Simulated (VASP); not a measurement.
OSZICAR of a VASP run on Cr (bcc, two-atom cubic cell):

File OSZICAR:
```
       N       E                     dE             d eps       ncg     rms          rms(c)
DAV:   1     0.224224582669E+03    0.22422E+03   -0.13971E+04  2688   0.180E+03
DAV:   2    -0.162349042473E+02   -0.24046E+03   -0.23887E+03  2896   0.497E+02
DAV:   3    -0.239890573497E+02   -0.77542E+01   -0.77109E+01  3496   0.102E+02
DAV:   4    -0.240870265658E+02   -0.97969E-01   -0.97949E-01  3240   0.117E+01
DAV:   5    -0.240892439646E+02   -0.22174E-02   -0.22174E-02  3600   0.147E+00    0.209E+01
DAV:   6    -0.205466475550E+02    0.35426E+01   -0.19340E+01  2824   0.540E+01    0.259E+00
DAV:   7    -0.205058336409E+02    0.40814E-01   -0.19512E-01  2880   0.495E+00    0.159E+00
DAV:   8    -0.204786982779E+02    0.27135E-01   -0.21963E-02  3536   0.212E+00    0.168E-01
DAV:   9    -0.204785792364E+02    0.11904E-03   -0.17654E-03  3144   0.433E-01    0.930E-02
DAV:  10    -0.204785879292E+02   -0.86928E-05   -0.11633E-04  3640   0.124E-01    0.371E-02
DAV:  11    -0.204785775148E+02    0.10414E-04   -0.97859E-05  2816   0.123E-01    0.430E-03
DAV:  12    -0.204785774899E+02    0.24873E-07   -0.76595E-07  1592   0.110E-02
   1 F= -.19795382E+02 E0= -.19795539E+02  d E =-.197954E+02
```

### Question
Which electronic solver shows in the log?

### Answer
It is blocked Davidson (ALGO = Normal, or the opening steps of other solvers). The INCAR had ALGO = Normal.

### Question
How was spin treated?

### Answer
Without spin polarisation: there is no mag entry.

### Question
Can the final energy be trusted as converged?

### Answer
Self-consistency was reached. It stopped with EDIFF = 1E-6, NELM = 100, NSW = 40 and EDIFFG = -0.02 after 1 ionic step (PBEsol GGA, plane waves, VASP's PBE PAW potentials (set 64)).

The crystal is bcc Cr in a two-atom cubic cell, relaxed under an external pressure of 5 GPa, so the F in the last line includes the pressure–volume term. The run is not spin-polarised, so the antiferromagnetic order of Cr was not tried.
